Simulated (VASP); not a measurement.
OSZICAR of a VASP run on Mg3Sb2 (a-la2o3):

OSZICAR:
```
       N       E                     dE             d eps       ncg     rms          rms(c)
DAV:   1     0.110033153083E+03    0.11003E+03   -0.58317E+03   288   0.123E+03
DAV:   2     0.312126687284E+02   -0.78820E+02   -0.73979E+02   396   0.237E+02
DAV:   3     0.233808936123E+02   -0.78318E+01   -0.70815E+01   472   0.801E+01
DAV:   4     0.230891761251E+02   -0.29172E+00   -0.29059E+00   412   0.167E+01
DAV:   5     0.230772011023E+02   -0.11975E-01   -0.11969E-01   456   0.379E+00    0.431E+00
DAV:   6     0.192998500457E+02   -0.37774E+01   -0.14863E+01   288   0.510E+01    0.351E+00
DAV:   7     0.181244936149E+02   -0.11754E+01   -0.15960E+00   320   0.139E+01    0.149E+00
DAV:   8     0.181772433500E+02    0.52750E-01   -0.23100E-01   324   0.618E+00    0.910E-01
DAV:   9     0.182578428754E+02    0.80600E-01   -0.42801E-01   288   0.896E+00    0.193E-01
DAV:  10     0.180505079153E+02   -0.20733E+00   -0.18888E-01   296   0.583E+00    0.799E-02
DAV:  11     0.180427487484E+02   -0.77592E-02   -0.39642E-03   348   0.810E-01    0.396E-02
DAV:  12     0.180429726869E+02    0.22394E-03   -0.28281E-03   312   0.370E-01    0.331E-02
DAV:  13     0.180427993262E+02   -0.17336E-03   -0.18781E-03   320   0.446E-01    0.217E-02
DAV:  14     0.180424361515E+02   -0.36317E-03   -0.12387E-04   324   0.157E-01    0.686E-03
DAV:  15     0.180424212799E+02   -0.14872E-04   -0.93358E-06   344   0.252E-02    0.543E-03
DAV:  16     0.180423610125E+02   -0.60267E-04   -0.44346E-05   300   0.102E-01    0.204E-03
DAV:  17     0.180423599328E+02   -0.10797E-05   -0.10978E-06   236   0.938E-03    0.945E-04
DAV:  18     0.180423600642E+02    0.13136E-06   -0.37172E-07   176   0.686E-03
   1 F= 0.18042360E+02 E0= 0.18042385E+02  d E =0.180424E+02
       N       E                     dE             d eps       ncg     rms          rms(c)
DAV:   1     0.180380089789E+02   -0.43510E-02   -0.60854E-02   324   0.129E+00    0.203E-01
DAV:   2     0.180394440180E+02    0.14350E-02   -0.31837E-03   312   0.366E-01    0.123E-01
DAV:   3     0.180399339087E+02    0.48989E-03   -0.24775E-03   324   0.247E-01    0.298E-02
DAV:   4     0.180399439121E+02    0.10003E-04   -0.10731E-04   312   0.827E-02    0.269E-02
DAV:   5     0.180399865576E+02    0.42646E-04   -0.63082E-05   304   0.753E-02    0.102E-02
DAV:   6     0.180399597584E+02   -0.26799E-04   -0.49969E-05   304   0.703E-02    0.114E-03
DAV:   7     0.180399573170E+02   -0.24414E-05   -0.48694E-06   316   0.255E-02    0.167E-03
DAV:   8     0.180399568699E+02   -0.44714E-06   -0.14388E-07   180   0.499E-03
   2 F= 0.18039957E+02 E0= 0.18039973E+02  d E =-.240319E-02
       N       E                     dE             d eps       ncg     rms          rms(c)
DAV:   1     0.180399373159E+02   -0.20001E-04   -0.30303E-04   324   0.920E-02    0.144E-02
DAV:   2     0.180399441693E+02    0.68534E-05   -0.16616E-05   312   0.287E-02    0.866E-03
DAV:   3     0.180399482509E+02    0.40817E-05   -0.13445E-05   324   0.220E-02    0.214E-03
DAV:   4     0.180399482382E+02   -0.12720E-07   -0.15268E-06   216   0.148E-02
   3 F= 0.18039948E+02 E0= 0.18039963E+02  d E =-.241183E-02
       N       E                     dE             d eps       ncg     rms          rms(c)
DAV:   1     0.180394741070E+02   -0.47414E-03   -0.64675E-03   328   0.452E-01    0.419E-02
DAV:   2     0.180395633687E+02    0.89262E-04   -0.20851E-04   316   0.106E-01    0.250E-02
DAV:   3     0.180396004582E+02    0.37089E-04   -0.17380E-04   344   0.766E-02    0.329E-03
DAV:   4     0.180395934523E+02   -0.70059E-05   -0.19636E-05   304   0.440E-02    0.238E-03
DAV:   5     0.180395924813E+02   -0.97103E-06   -0.43575E-06   300   0.260E-02
   4 F= 0.18039592E+02 E0= 0.18039601E+02  d E =-.355757E-03
       N       E                     dE             d eps       ncg     rms          rms(c)
DAV:   1     0.180394039175E+02   -0.18953E-03   -0.46936E-03   328   0.385E-01    0.354E-02
DAV:   2     0.180394682287E+02    0.64311E-04   -0.14897E-04   316   0.879E-02    0.210E-02
DAV:   3     0.180394920425E+02    0.23814E-04   -0.12047E-04   340   0.604E-02    0.269E-03
DAV:   4     0.180394893720E+02   -0.26705E-05   -0.97250E-06   320   0.273E-02    0.216E-03
DAV:   5     0.180394886119E+02   -0.76013E-06   -0.19820E-06   228   0.176E-02
   5 F= 0.18039489E+02 E0= 0.18039493E+02  d E =-.459626E-03
       N       E                     dE             d eps       ncg     rms          rms(c)
DAV:   1     0.180394173203E+02   -0.72052E-04   -0.11167E-03   288   0.221E-01    0.707E-03
DAV:   2     0.180394078036E+02   -0.95168E-05   -0.55634E-05   352   0.531E-02    0.325E-03
DAV:   3     0.180394084317E+02    0.62817E-06   -0.24946E-06   260   0.147E-02
   6 F= 0.18039408E+02 E0= 0.18039412E+02  d E =-.801801E-04
```

### Question
Which electronic solver shows in the log?

### Answer
It is blocked Davidson (ALGO = Normal, or the opening steps of other solvers). The INCAR had ALGO = Normal.

### Question
Can the final energy be trusted as converged?

### Answer
Self-consistency was reached. It stopped with EDIFF = 1E-6, NELM = 100, NSW = 60 and EDIFFG = -0.02 after 6 ionic steps (revTPSS meta-GGA, plane waves, VASP's PBE PAW potentials (set 64)).

The compound is Mg3Sb2 in the a-la2o3 structure. This run relaxes it. Symmetry was kept, so distortions that lower it aren't found. The start is the result of an earlier pass.
